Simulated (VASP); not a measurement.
OSZICAR of a VASP run on WSi (relaxed from the rock salt structure, space group Fm-3m):

### OSZICAR
```
       N       E                     dE             d eps       ncg     rms          rms(c)
DAV:   1     0.816338287873E+02    0.81634E+02   -0.80773E+03  1254   0.111E+03
DAV:   2    -0.133241222831E+02   -0.94958E+02   -0.92853E+02  1422   0.281E+02
DAV:   3    -0.159891061252E+02   -0.26650E+01   -0.25804E+01  1624   0.436E+01
DAV:   4    -0.160361393063E+02   -0.47033E-01   -0.46912E-01  1336   0.587E+00
DAV:   5    -0.160370185553E+02   -0.87925E-03   -0.87896E-03  1564   0.809E-01    0.945E+00
DAV:   6    -0.144692506430E+02    0.15678E+01   -0.11361E+01  1332   0.222E+01    0.275E+00
DAV:   7    -0.142719731565E+02    0.19728E+00   -0.12146E+00  1335   0.696E+00    0.135E+00
DAV:   8    -0.142565614921E+02    0.15412E-01   -0.10446E-01  1467   0.223E+00    0.490E-01
DAV:   9    -0.142548994993E+02    0.16620E-02   -0.65849E-03  1347   0.723E-01    0.237E-01
DAV:  10    -0.142550361430E+02   -0.13664E-03   -0.63491E-04  1457   0.272E-01    0.323E-02
DAV:  11    -0.142550298369E+02    0.63061E-05   -0.66435E-05  1357   0.844E-02    0.277E-02
DAV:  12    -0.142550272891E+02    0.25478E-05   -0.81571E-06  1382   0.181E-02    0.187E-03
DAV:  13    -0.142550271939E+02    0.95177E-07   -0.29137E-07   676   0.388E-03
   1 F= -.14255027E+02 E0= -.14256088E+02  d E =-.142550E+02
       N       E                     dE             d eps       ncg     rms          rms(c)
DAV:   1    -0.119655300607E+03   -0.10540E+03   -0.19479E+03  1222   0.469E+02    0.156E+02
DAV:   2    -0.307631408508E+02    0.88892E+02   -0.19858E+02  1372   0.242E+02    0.336E+01
DAV:   3    -0.155244635227E+02    0.15239E+02   -0.38891E+01  1322   0.889E+01    0.395E+01
DAV:   4    -0.149843004302E+02    0.54016E+00   -0.29176E+00  1232   0.177E+01    0.146E+01
DAV:   5    -0.143006993414E+02    0.68360E+00   -0.24190E+00  1287   0.207E+01    0.296E+00
DAV:   6    -0.142954084677E+02    0.52909E-02   -0.82778E-02  1292   0.392E+00    0.711E-01
DAV:   7    -0.142933977320E+02    0.20107E-02   -0.14403E-02  1402   0.123E+00    0.392E-01
DAV:   8    -0.142933050579E+02    0.92674E-04   -0.37332E-04  1272   0.202E-01    0.697E-02
DAV:   9    -0.142933069661E+02   -0.19082E-05   -0.83212E-05  1387   0.104E-01    0.513E-02
DAV:  10    -0.142933082834E+02   -0.13173E-05   -0.48436E-06  1287   0.272E-02    0.195E-03
DAV:  11    -0.142933083154E+02   -0.32004E-07   -0.11719E-07   646   0.404E-03
   2 F= -.14293308E+02 E0= -.14292778E+02  d E =-.382811E-01
       N       E                     dE             d eps       ncg     rms          rms(c)
DAV:   1    -0.458960289161E+02   -0.31603E+02   -0.60903E+02  1242   0.385E+02    0.347E+01
DAV:   2    -0.189234006736E+02    0.26973E+02   -0.16909E+02  1235   0.111E+02    0.200E+01
DAV:   3    -0.175264774080E+02    0.13969E+01   -0.61444E+00  1257   0.202E+01    0.145E+01
DAV:   4    -0.172278144080E+02    0.29866E+00   -0.17710E+00  1232   0.903E+00    0.332E+00
DAV:   5    -0.172160563366E+02    0.11758E-01   -0.12935E-01  1387   0.345E+00    0.755E-01
DAV:   6    -0.172175875135E+02   -0.15312E-02   -0.65236E-03  1257   0.913E-01    0.398E-01
DAV:   7    -0.172185614332E+02   -0.97392E-03   -0.10225E-03  1352   0.296E-01    0.371E-02
DAV:   8    -0.172185599399E+02    0.14933E-05   -0.22190E-05  1352   0.391E-02    0.263E-02
DAV:   9    -0.172185612679E+02   -0.13280E-05   -0.25983E-06  1269   0.124E-02    0.193E-03
DAV:  10    -0.172185613872E+02   -0.11934E-06   -0.34349E-07   636   0.373E-03
   3 F= -.17218561E+02 E0= -.17218224E+02  d E =-.296353E+01
       N       E                     dE             d eps       ncg     rms          rms(c)
DAV:   1    -0.173113158967E+02   -0.92755E-01   -0.15916E+00  1317   0.169E+01    0.305E+00
DAV:   2    -0.172398079721E+02    0.71508E-01   -0.25153E-01  1302   0.503E+00    0.463E-01
DAV:   3    -0.172356979850E+02    0.41100E-02   -0.72989E-03  1292   0.825E-01    0.336E-01
DAV:   4    -0.172345114053E+02    0.11866E-02   -0.34142E-03  1302   0.541E-01    0.175E-01
DAV:   5    -0.172345463776E+02   -0.34972E-04   -0.11452E-04  1491   0.117E-01    0.718E-02
DAV:   6    -0.172345509652E+02   -0.45876E-05   -0.19199E-05  1272   0.390E-02    0.353E-03
DAV:   7    -0.172345509604E+02    0.47958E-08   -0.30802E-07   671   0.671E-03
   4 F= -.17234551E+02 E0= -.17234154E+02  d E =-.297952E+01
       N       E                     dE             d eps       ncg     rms          rms(c)
DAV:   1    -0.172594684638E+02   -0.24917E-01   -0.47007E-01  1307   0.924E+00    0.168E+00
DAV:   2    -0.172383227374E+02    0.21146E-01   -0.74784E-02  1292   0.274E+00    0.250E-01
DAV:   3    -0.172371242392E+02    0.11985E-02   -0.20470E-03  1287   0.442E-01    0.179E-01
DAV:   4    -0.172367816778E+02    0.34256E-03   -0.98832E-04  1287   0.292E-01    0.951E-02
DAV:   5    -0.172367945555E+02   -0.12878E-04   -0.32131E-05  1541   0.630E-02    0.386E-02
DAV:   6    -0.172367968718E+02   -0.23163E-05   -0.49181E-06  1262   0.198E-02    0.171E-03
DAV:   7    -0.172367968204E+02    0.51352E-07   -0.68546E-08   631   0.318E-03
   5 F= -.17236797E+02 E0= -.17236366E+02  d E =-.298177E+01
```

**Question.** Which electronic solver shows in the log?

**Answer.** It is blocked Davidson (ALGO = Normal, or the opening steps of other solvers). The INCAR had ALGO = Normal.

**Question.** Can the final energy be trusted as converged?

**Answer.** The calculation finished and met its thresholds. It stopped with EDIFF = 1E-6, NELM = 100, NSW = 60 and EDIFFG = -0.01 after 5 ionic steps (PBE GGA, plane waves, VASP's PBE PAW potentials (set 64)). Energy and stress use the plane-wave basis of the starting cell.

The structure was generated: WSi was put into the rock salt type (Fm-3m), which need not be its known phase. This run relaxes it. Symmetry was kept, so distortions that lower it aren't found.
